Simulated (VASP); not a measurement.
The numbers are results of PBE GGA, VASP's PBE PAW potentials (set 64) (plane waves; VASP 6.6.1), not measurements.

VASP input:

File KPOINTS:
```
Automatic mesh
0
Gamma
1 1 1
0 0 0
```

INCAR:
```
! general
SYSTEM   =  In32P31
PREC     =  Normal
ENCUT    =  400   ! plane-wave cut-off (eV)
LREAL    =  Auto
LASPH    =  .TRUE.
ISYM     =  0
NELECT   =  253.0

! electronic loop
EDIFF    =  1E-5
NELM     =  100   ! most electronic steps
NELMIN   =  4
ALGO     =  Fast
LMAXMIX  =  4   ! l cut-off of mixed one-centre charges

! smearing
ISMEAR   =  0
SIGMA    =  0.05   ! width (eV)

! functional
GGA      =  PE   ! PBE

! spin
ISPIN    =  2   ! spin-polarised
MAGMOM   =  63*0.0476
NUPDOWN  =  3

! ions
IBRION   =  2   ! conjugate gradients
NSW      =  60   ! most ionic steps
ISIF     =  2   ! forces and stress, cell fixed
EDIFFG   =  -0.03   ! ionic stop

! output
LWAVE    =  .TRUE.
LCHARG   =  .FALSE.
LORBIT   =  10
```

**POSCAR**
```
In32P31
1.0
 11.9995217332   0.0000000000   0.0000000000
  0.0000000000  11.9995217332   0.0000000000
  0.0000000000   0.0000000000  11.9995217332
In P
32 31
Cart
  5.9997608666   0.0000000000   0.0000000000
  8.9996412999   2.9998804333   0.0000000000
  8.9996412999   0.0000000000   2.9998804333
  0.0000000000   0.0000000000   0.0000000000
  2.9998804333   2.9998804333   0.0000000000
  5.9997608666   5.9997608666   0.0000000000
  8.9996412999   8.9996412999   0.0000000000
  2.9998804333   0.0000000000   2.9998804333
  6.0204480421   3.0501344303   3.0138598761
  8.9504072622   5.9629223349   3.0147358412
  5.9997608666   0.0000000000   5.9997608666
  9.0502072845   2.9590100623   6.0300836580
  8.9996412999   0.0000000000   8.9996412999
  0.0000000000   5.9997608666   0.0000000000
  2.9998804333   8.9996412999   0.0000000000
  0.0000000000   2.9998804333   2.9998804333
  2.9998804333   5.9997608666   2.9998804333
  5.9997608666   8.9996412999   2.9998804333
  0.0000000000   0.0000000000   5.9997608666
  2.9998804333   2.9998804333   5.9997608666
  6.0359994222   5.9497348605   5.9613863961
  8.9996412999   8.9996412999   5.9997608666
  2.9998804333   0.0000000000   8.9996412999
  5.9997608666   2.9998804333   8.9996412999
  8.9996412999   5.9997608666   8.9996412999
  0.0000000000   8.9996412999   2.9998804333
  0.0000000000   5.9997608666   5.9997608666
  2.9998804333   8.9996412999   5.9997608666
  0.0000000000   2.9998804333   8.9996412999
  2.9998804333   5.9997608666   8.9996412999
  5.9997608666   8.9996412999   8.9996412999
  0.0000000000   8.9996412999   8.9996412999
  7.4997010832   1.4999402166   1.4999402166
 10.4995815166   4.4998206500   1.4999402166
 10.4995815166   1.4999402166   4.4998206500
  1.4999402166   1.4999402166   1.4999402166
  4.4998206500   4.4998206500   1.4999402166
  7.4997010832   7.4997010832   1.4999402166
 10.4995815166  10.4995815166   1.4999402166
  4.4998206500   1.4999402166   4.4998206500
 10.4995815166   7.4997010832   4.4998206500
  7.4997010832   1.4999402166   7.4997010832
 10.4995815166   4.4998206500   7.4997010832
 10.4995815166   1.4999402166  10.4995815166
  1.4999402166   7.4997010832   1.4999402166
  4.4998206500  10.4995815166   1.4999402166
  1.4999402166   4.4998206500   4.4998206500
  4.4998206500   7.4997010832   4.4998206500
  7.4997010832  10.4995815166   4.4998206500
  1.4999402166   1.4999402166   7.4997010832
  4.4998206500   4.4998206500   7.4997010832
  7.4997010832   7.4997010832   7.4997010832
 10.4995815166  10.4995815166   7.4997010832
  4.4998206500   1.4999402166  10.4995815166
  7.4997010832   4.4998206500  10.4995815166
 10.4995815166   7.4997010832  10.4995815166
  1.4999402166  10.4995815166   4.4998206500
  1.4999402166   7.4997010832   7.4997010832
  4.4998206500  10.4995815166   7.4997010832
  1.4999402166   4.4998206500  10.4995815166
  4.4998206500   7.4997010832  10.4995815166
  7.4997010832  10.4995815166  10.4995815166
  1.4999402166  10.4995815166  10.4995815166
```

POTCAR, in this order: In P (PBE.64 set). Program: vasp_gam.

Output of the run:

File OSZICAR:
```
...
  27 F= -.24808868E+03 E0= -.24808777E+03  d E =-.120395E-01  mag=     3.0000
       N       E                     dE             d eps       ncg     rms          rms(c)
DAV:   1    -0.248088333539E+03    0.34898E-03   -0.72341E-01   640   0.147E+00    0.452E-01
RMM:   2    -0.248092156162E+03   -0.38226E-02   -0.46276E-02   640   0.453E-01    0.106E-01
RMM:   3    -0.248093189596E+03   -0.10334E-02   -0.10516E-02   686   0.216E-01    0.121E-01
RMM:   4    -0.248093223223E+03   -0.33627E-04   -0.13587E-03   669   0.870E-02    0.976E-02
RMM:   5    -0.248093147914E+03    0.75310E-04   -0.89543E-04   643   0.537E-02    0.292E-02
RMM:   6    -0.248093178947E+03   -0.31033E-04   -0.20723E-04   655   0.279E-02    0.280E-02
RMM:   7    -0.248093159520E+03    0.19428E-04   -0.25494E-05   415   0.109E-02    0.201E-02
RMM:   8    -0.248093144575E+03    0.14945E-04   -0.13818E-04   675   0.149E-02    0.544E-03
RMM:   9    -0.248093144123E+03    0.45188E-06   -0.13151E-05   386   0.780E-03
  28 F= -.24809314E+03 E0= -.24809148E+03  d E =-.165001E-01  mag=     3.0000
       N       E                     dE             d eps       ncg     rms          rms(c)
DAV:   1    -0.248098430294E+03   -0.52857E-02   -0.17679E-01   672   0.732E-01    0.214E-01
RMM:   2    -0.248099290485E+03   -0.86019E-03   -0.10917E-02   640   0.222E-01    0.518E-02
RMM:   3    -0.248099541123E+03   -0.25064E-03   -0.26386E-03   693   0.106E-01    0.625E-02
RMM:   4    -0.248099544137E+03   -0.30146E-05   -0.31289E-04   663   0.423E-02    0.483E-02
RMM:   5    -0.248099526501E+03    0.17636E-04   -0.20302E-04   643   0.262E-02    0.149E-02
RMM:   6    -0.248099531759E+03   -0.52581E-05   -0.46228E-05   492   0.135E-02
  29 F= -.24809953E+03 E0= -.24809834E+03  d E =-.638764E-02  mag=     3.0000
       N       E                     dE             d eps       ncg     rms          rms(c)
DAV:   1    -0.248096696777E+03    0.28297E-02   -0.15201E+00   640   0.215E+00    0.635E-01
RMM:   2    -0.248104172723E+03   -0.74759E-02   -0.95002E-02   641   0.653E-01    0.151E-01
RMM:   3    -0.248106404129E+03   -0.22314E-02   -0.23137E-02   692   0.315E-01    0.184E-01
RMM:   4    -0.248106441547E+03   -0.37418E-04   -0.27732E-03   664   0.125E-01    0.143E-01
RMM:   5    -0.248106302310E+03    0.13924E-03   -0.17900E-03   643   0.779E-02    0.439E-02
RMM:   6    -0.248106358331E+03   -0.56021E-04   -0.41354E-04   652   0.401E-02    0.456E-02
RMM:   7    -0.248106307724E+03    0.50607E-04   -0.56519E-05   581   0.159E-02    0.309E-02
RMM:   8    -0.248106279728E+03    0.27997E-04   -0.29443E-04   677   0.225E-02    0.889E-03
RMM:   9    -0.248106279064E+03    0.66312E-06   -0.30070E-05   435   0.122E-02
  30 F= -.24810628E+03 E0= -.24810589E+03  d E =-.131349E-01  mag=     3.0000
       N       E                     dE             d eps       ncg     rms          rms(c)
DAV:   1    -0.248106216818E+03    0.62910E-04   -0.39675E-02   688   0.348E-01    0.102E-01
RMM:   2    -0.248106413236E+03   -0.19642E-03   -0.24985E-03   640   0.105E-01    0.241E-02
RMM:   3    -0.248106471313E+03   -0.58077E-04   -0.59677E-04   689   0.506E-02    0.287E-02
RMM:   4    -0.248106472330E+03   -0.10170E-05   -0.71737E-05   597   0.202E-02
  31 F= -.24810647E+03 E0= -.24810600E+03  d E =-.133282E-01  mag=     3.0000
       N       E                     dE             d eps       ncg     rms          rms(c)
DAV:   1    -0.248109595721E+03   -0.31244E-02   -0.15886E-01   672   0.697E-01    0.214E-01
RMM:   2    -0.248110415602E+03   -0.81988E-03   -0.10301E-02   640   0.213E-01    0.495E-02
RMM:   3    -0.248110625601E+03   -0.21000E-03   -0.22796E-03   679   0.101E-01    0.549E-02
RMM:   4    -0.248110631061E+03   -0.54602E-05   -0.32289E-04   674   0.418E-02    0.429E-02
RMM:   5    -0.248110617312E+03    0.13749E-04   -0.18559E-04   643   0.251E-02    0.139E-02
RMM:   6    -0.248110618582E+03   -0.12701E-05   -0.31095E-05   446   0.122E-02
  32 F= -.24811062E+03 E0= -.24811031E+03  d E =-.414625E-02  mag=     3.0000
       N       E                     dE             d eps       ncg     rms          rms(c)
DAV:   1    -0.248111011265E+03   -0.39395E-03   -0.16385E-01   680   0.709E-01    0.223E-01
RMM:   2    -0.248111859546E+03   -0.84828E-03   -0.10888E-02   640   0.219E-01    0.524E-02
RMM:   3    -0.248112102855E+03   -0.24331E-03   -0.25566E-03   689   0.105E-01    0.589E-02
RMM:   4    -0.248112107717E+03   -0.48621E-05   -0.32818E-04   665   0.425E-02    0.454E-02
RMM:   5    -0.248112095132E+03    0.12585E-04   -0.20737E-04   643   0.264E-02    0.149E-02
RMM:   6    -0.248112097127E+03   -0.19954E-05   -0.35998E-05   465   0.129E-02
  33 F= -.24811210E+03 E0= -.24811190E+03  d E =-.562480E-02  mag=     3.0000
       N       E                     dE             d eps       ncg     rms          rms(c)
DAV:   1    -0.248113758435E+03   -0.16633E-02   -0.14076E-01   672   0.658E-01    0.207E-01
RMM:   2    -0.248114512738E+03   -0.75430E-03   -0.91917E-03   640   0.203E-01    0.456E-02
RMM:   3    -0.248114714775E+03   -0.20204E-03   -0.20696E-03   682   0.978E-02    0.539E-02
RMM:   4    -0.248114721124E+03   -0.63493E-05   -0.28431E-04   674   0.404E-02    0.435E-02
RMM:   5    -0.248114708391E+03    0.12733E-04   -0.17312E-04   642   0.242E-02    0.123E-02
RMM:   6    -0.248114710584E+03   -0.21937E-05   -0.30754E-05   461   0.119E-02
  34 F= -.24811471E+03 E0= -.24811456E+03  d E =-.261346E-02  mag=     3.0000
       N       E                     dE             d eps       ncg     rms          rms(c)
DAV:   1    -0.248114724322E+03   -0.15931E-04   -0.12325E-01   672   0.616E-01    0.196E-01
RMM:   2    -0.248115395865E+03   -0.67154E-03   -0.81919E-03   640   0.191E-01    0.432E-02
RMM:   3    -0.248115581843E+03   -0.18598E-03   -0.18802E-03   686   0.925E-02    0.515E-02
RMM:   4    -0.248115586567E+03   -0.47241E-05   -0.24490E-04   669   0.377E-02    0.412E-02
RMM:   5    -0.248115575058E+03    0.11509E-04   -0.15902E-04   641   0.230E-02    0.116E-02
RMM:   6    -0.248115577565E+03   -0.25075E-05   -0.28931E-05   454   0.114E-02
  35 F= -.24811558E+03 E0= -.24811546E+03  d E =-.348044E-02  mag=     3.0000
       N       E                     dE             d eps       ncg     rms          rms(c)
DAV:   1    -0.248116735032E+03   -0.11600E-02   -0.10638E-01   672   0.572E-01    0.180E-01
RMM:   2    -0.248117292082E+03   -0.55705E-03   -0.71266E-03   640   0.177E-01    0.430E-02
RMM:   3    -0.248117456419E+03   -0.16434E-03   -0.17276E-03   703   0.850E-02    0.471E-02
RMM:   4    -0.248117450956E+03    0.54629E-05   -0.17919E-04   646   0.328E-02    0.332E-02
RMM:   5    -0.248117445738E+03    0.52188E-05   -0.13676E-04   639   0.214E-02    0.114E-02
RMM:   6    -0.248117446072E+03   -0.33441E-06   -0.20517E-05   403   0.102E-02
  36 F= -.24811745E+03 E0= -.24811736E+03  d E =-.186851E-02  mag=     3.0000
       N       E                     dE             d eps       ncg     rms          rms(c)
DAV:   1    -0.248117484535E+03   -0.38798E-04   -0.23839E-02   736   0.272E-01    0.881E-02
RMM:   2    -0.248117611528E+03   -0.12699E-03   -0.16780E-03   640   0.850E-02    0.213E-02
RMM:   3    -0.248117652725E+03   -0.41196E-04   -0.42529E-04   706   0.414E-02    0.229E-02
RMM:   4    -0.248117651197E+03    0.15278E-05   -0.42555E-05   511   0.159E-02
  37 F= -.24811765E+03 E0= -.24811757E+03  d E =-.207363E-02  mag=     3.0000
       N       E                     dE             d eps       ncg     rms          rms(c)
DAV:   1    -0.248118187619E+03   -0.53489E-03   -0.76594E-02   672   0.486E-01    0.145E-01
RMM:   2    -0.248118528819E+03   -0.34120E-03   -0.45973E-03   640   0.144E-01    0.387E-02
RMM:   3    -0.248118633387E+03   -0.10457E-03   -0.11555E-03   703   0.694E-02    0.396E-02
RMM:   4    -0.248118629272E+03    0.41153E-05   -0.12219E-04   634   0.267E-02    0.272E-02
RMM:   5    -0.248118627978E+03    0.12935E-05   -0.91397E-05   634   0.174E-02
  38 F= -.24811863E+03 E0= -.24811857E+03  d E =-.976782E-03  mag=     3.0000
```

**OUTCAR**
```
------------------------ aborting loop because EDIFF is reached ----------------------------------------
  FORCE on cell =-STRESS in cart. coord.  units (eV):
  Direction    XX          YY          ZZ          XY          YZ          ZX
  --------------------------------------------------------------------------------------
  Total       20.4372793     16.5574987     20.5183780      0.2947309      0.1787984     -0.0056759
  in kB       18.9514242     15.3537159     19.0266268      0.2733031      0.1657992     -0.0052632
  external PRESSURE =      17.7772556 kB  Pullay stress =       0.0000000 kB
  volume of cell :     1727.79
      direct lattice vectors                 reciprocal lattice vectors
    11.999521733  0.000000000  0.000000000     0.083336655  0.000000000  0.000000000
     0.000000000 11.999521733  0.000000000     0.000000000  0.083336655  0.000000000
     0.000000000  0.000000000 11.999521733     0.000000000  0.000000000  0.083336655
  FREE ENERGIE OF THE ION-ELECTRON SYSTEM (eV)
  ---------------------------------------------------
  free  energy   TOTEN  =      -248.1186279784 eV

  energy  without entropy=     -248.1185122597  energy(sigma->0) =     -248.11857012

 total charge

# of ion       s       p       d       tot
------------------------------------------
    1        1.181   1.346   0.212   2.739
    2        1.182   1.379   0.219   2.780
    3        1.180   1.369   0.216   2.766
    4        1.182   1.361   0.215   2.757
    5        1.178   1.364   0.216   2.759
    6        1.182   1.378   0.218   2.778
    7        1.181   1.342   0.211   2.733
    8        1.181   1.344   0.211   2.736
    9        1.265   1.061   0.139   2.465
   10        1.262   1.063   0.140   2.465
   11        1.180   1.368   0.216   2.765
   12        1.256   1.063   0.141   2.461
   13        1.181   1.345   0.211   2.737
   14        1.179   1.364   0.217   2.759
   15        1.182   1.361   0.215   2.758
   16        1.182   1.376   0.218   2.775
   17        1.182   1.375   0.218   2.774
   18        1.181   1.367   0.216   2.763
   19        1.181   1.340   0.210   2.731
   20        1.182   1.377   0.218   2.777
   21        1.258   1.067   0.141   2.467
   22        1.180   1.370   0.217   2.767
   23        1.182   1.360   0.215   2.757
   24        1.182   1.380   0.219   2.781
   25        1.182   1.380   0.219   2.780
   26        1.181   1.346   0.212   2.738
   27        1.182   1.377   0.218   2.776
   28        1.180   1.338   0.210   2.728
   29        1.179   1.366   0.217   2.762
   30        1.179   1.365   0.217   2.761
   31        1.181   1.346   0.212   2.739
   32        1.182   1.359   0.214   2.756
   33        1.044   1.457   0.000   2.502
   34        1.039   1.474   0.000   2.513
   35        1.045   1.454   0.000   2.499
   36        1.038   1.476   0.000   2.514
   37        1.039   1.474   0.000   2.513
   38        1.045   1.457   0.000   2.502
   39        1.037   1.475   0.000   2.512
   40        1.044   1.457   0.000   2.501
   41        1.044   1.457   0.000   2.501
   42        1.044   1.457   0.000   2.501
   43        1.039   1.475   0.000   2.513
   44        1.038   1.477   0.000   2.515
   45        1.038   1.476   0.000   2.514
   46        1.038   1.474   0.000   2.511
   47        1.040   1.474   0.000   2.515
   48        1.045   1.454   0.000   2.499
   49        1.040   1.475   0.000   2.515
   50        1.038   1.477   0.000   2.515
   51        1.039   1.475   0.000   2.514
   52        1.044   1.458   0.000   2.502
   53        1.037   1.475   0.000   2.512
   54        1.038   1.477   0.000   2.515
   55        1.040   1.474   0.000   2.515
   56        1.038   1.477   0.000   2.515
   57        1.042   1.458   0.000   2.500
   58        1.038   1.476   0.000   2.514
   59        1.037   1.475   0.000   2.512
   60        1.041   1.468   0.000   2.509
   61        1.038   1.477   0.000   2.515
   62        1.042   1.459   0.000   2.501
   63        1.040   1.476   0.000   2.516
--------------------------------------------------
tot         70.356  87.939   6.589 164.885

 magnetization (x)

# of ion       s       p       d       tot
------------------------------------------
    1        0.007   0.007   0.002   0.016
    2        0.019  -0.000   0.001   0.020
    3        0.018   0.002   0.002   0.022
    4        0.015   0.001   0.000   0.016
    5        0.003   0.010   0.004   0.018
    6        0.019  -0.000   0.001   0.020
    7        0.007   0.007   0.002   0.016
    8        0.006   0.007   0.002   0.016
    9        0.099   0.087   0.007   0.193
   10        0.095   0.085   0.007   0.187
   11        0.018   0.002   0.002   0.022
   12        0.086   0.079   0.008   0.173
   13        0.007   0.007   0.002   0.015
   14        0.003   0.010   0.004   0.017
   15        0.015   0.001   0.000   0.016
   16        0.019  -0.000   0.001   0.020
   17        0.019  -0.000   0.001   0.020
   18        0.018   0.001   0.002   0.021
...
```
(Selected blocks of OUTCAR.)

### CONTCAR
```
In32P31
   1.00000000000000
    11.9995217331999999    0.0000000000000000    0.0000000000000000
     0.0000000000000000   11.9995217331999999    0.0000000000000000
     0.0000000000000000    0.0000000000000000   11.9995217331999999
  In              P
    32    31
Direct
     0.5005365396450774    0.0004403797491720    0.0030911417247912
     0.7498901402361473    0.2479954080758201    0.9990491320046365
     0.7488547993416557    0.0030742345497872    0.2511962794374446
     0.9997600200365171    0.9992817609695001    0.9999302434198724
     0.2496168157743497    0.2495088221785591    0.0006236546322248
     0.5003512266735918    0.5015705345275644    0.9991306868765658
     0.7486236193153561    0.7490054829095258    0.0029924820532175
     0.2533267856484201    0.0010534089709691    0.2507012339223505
     0.5099610274697485    0.2722974949171598    0.2577927317058947
     0.7410001761089192    0.4768971644779204    0.2589472368831898
     0.5010979114821639    0.0030609931404865    0.4983440321888164
     0.7390043125215238    0.2743432762847057    0.4923291701450614
     0.7488811142551796    0.0013765876569786    0.7465551095141465
     0.0000711316485723    0.5004785864055565    0.0007999980327725
     0.2507208802978300    0.7502005057166293    0.0008604503911736
     0.9998911716129345    0.2481832758902522    0.2507882533003980
     0.2505672046746736    0.5012538858796558    0.2510564819405857
     0.5021094001406373    0.7452508730891194    0.2523244943725096
     0.9965063260308532    0.0016508382355556    0.4984373943940593
     0.2500193828093572    0.2483219210395292    0.4989552535327862
     0.5111458419176279    0.4765105261810976    0.4940996502713078
     0.7493875509210395    0.7472095245315371    0.4986714800379647
     0.2499677483410006    0.9995107475090449    0.7493168978910449
     0.4997786422381344    0.2478872373083150    0.7514729343965499
     0.7502264084951838    0.5017720531969481    0.7516265851840210
     0.9966395543123637    0.7486834791925484    0.2508014093976036
     0.0006163796027621    0.5015037818843457    0.4990668494706423
     0.2532369539149920    0.7487349716782862    0.4982263795112761
     0.9996284605788969    0.2493086893145373    0.7486268624415887
     0.2503297006319635    0.5007854470068770    0.7492941191628787
     0.5007274299511006    0.7492532753670502    0.7468568620870089
     0.9999327350378978    0.7505031620472192    0.7494574508906410
     0.6232685799155061    0.1295185976920301    0.1282781516200519
     0.8773643355117571    0.3707816667329056    0.1223018845366756
     0.8691119586740627    0.1314481831533791    0.3778613491820756
     0.1257208354224860    0.1234507357857873    0.1255881558233077
     0.3726660461161312    0.3788493769437093    0.1222349497160994
     0.6272526984974442    0.6192034076770403    0.1289157582926980
     0.8734234742724524    0.8765062315693707    0.1263627837769137
     0.3796062766942858    0.1303340211908368    0.3721789198745925
     0.8707614266091449    0.6195791518953542    0.3727245445468111
     0.6261820449065044    0.1303811579400701    0.6209547901048881
     0.8772094830315968    0.3796127536317092    0.6274375013525213
     0.8749947839769449    0.1235064463875099    0.8731974207349266
     0.1244197248943403    0.6260053893358446    0.1261522140984836
     0.3772799893742789    0.8724095307853162    0.1275241512859237
     0.1251047596269638    0.3745761359958718    0.3746765584282211
     0.3807910691872722    0.6180208581429744    0.3787720261711705
     0.6254768193338635    0.8749158789076285    0.3750307662978200
     0.1239548357226444    0.1237055130209285    0.6238891110363116
     0.3725158574559683    0.3704511193333592    0.6279426856888860
     0.6240942182897010    0.6204331842581966    0.6218889384261720
     0.8736618802456404    0.8738474605451977    0.6234768779290035
     0.3746700725477533    0.1232883653585756    0.8768498793552892
     0.6251190458849226    0.3745930313079762    0.8750230842740403
     0.8752309133588828    0.6267147165253806    0.8767792983059287
     0.1246876905316371    0.8751887312395582    0.3743589122605578
     0.1262210599371457    0.6264089566319225    0.6240894718218352
     0.3763188199828553    0.8765843236046027    0.6230692090732716
     0.1246408209575546    0.3750775253093598    0.8743219223185498
     0.3754014456243094    0.6263507345176813    0.8736364379280172
     0.6247336167526262    0.8753283682975598    0.8745819862056512
     0.1255630249968535    0.8745631164001115    0.8752093183182869
```

The cell is charged, with a uniform compensating background. The supercell is sampled at Γ alone, which is coarse: total energies, pressure and levels can be off, energies of defects by several tenths of an eV.

The cell is a supercell with a defect, built from InP (zinc blende): vac_P (a phosphorus vacancy), charge -2. Its total moment is held at 3 μB by NUPDOWN, a high-spin state. The lowest empty spin-down level (3.85 eV) ends below the highest filled spin-up level (4.13 eV), so this is probably not the ground state, and a run with a moment of 1 μB should be compared.
